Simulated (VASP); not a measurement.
Wanted: the native input for a VASP 6.6.1 run.

```yaml
Task: relaxation of cell and atoms
Functional: PBE
Potentials_or_basis: VASP PAW PBE potentials, release 64 (Ta_pv, Sn_d)
Cutoff: 520 eV
k_mesh: 4 × 4 × 4
Occupations: gaussian, width 0.15 eV
Spin: no spin polarisation
Further_INCAR_settings: PREC = Normal; ALGO = Fast; EDIFF = 0.0001; IBRION = 2; EDIFFG = -0.08; NSW = 24; ISIF = 3
```

The structure of TaSn lies in POSCAR:

```
TaSn
1.0
    5.6760000000      0.0000000000      0.0000000000
   -2.8380000000      4.9155601900      0.0000000000
    0.0000000000      0.0000000000      4.5800000000
Ta Sn
3 3
Direct
    0.5000000000      0.0000000000      0.0000000000
    0.5000000000      0.5000000000      0.0000000000
    0.0000000000      0.5000000000      0.0000000000
    0.3333333300      0.6666666700      0.5000000000
    0.6666666700      0.3333333300      0.5000000000
    0.0000000000      0.0000000000      0.0000000000
```

The cell was built by a generator and needn't be a form met in nature.

One way to write it, as run:

INCAR

```
PREC = Normal
ENCUT = 520
EDIFF = 1E-4
ISMEAR = 0
SIGMA = 0.15
LREAL = False
LASPH = True
NELM = 60
ALGO = Fast
ISIF = 3
LWAVE = False
LCHARG = False
GGA = PE
IBRION = 2
NSW = 24
EDIFFG = -0.08
KPAR = 2
```

KPOINTS

```
Automatic mesh
0
Gamma
  4 4 4
```

Potentials or basis: VASP PAW PBE potentials, release 64 (Ta_pv, Sn_d).

Run with:

```console
$ cat potpaw_PBE.64/Ta_pv/POTCAR potpaw_PBE.64/Sn_d/POTCAR > POTCAR
$ mpirun -np 2 vasp_std > vasp.out
```

Results of the run:

The relaxed volume is 23.33 Å³/atom, the relaxed cell is a = 5.790 Å, b = 5.790 Å, c = 4.820 Å, α = 90.00°, β = 90.00°, γ = 120.00° and the space group after relaxing (to 0.05 Å) is P6/mmm (No. 191). The energy gained by relaxing is 88.5 meV/atom, the ionic steps are 6 and the pressure after relaxing is 0.4 GPa. The band gap on the k mesh is none (metal or under the smearing width).

Wall time 37 s on 2 MPI ranks on Intel(R) Xeon(R) 6975P-C (Granite Rapids) (shared host), peak memory 0.2 GiB a rank.
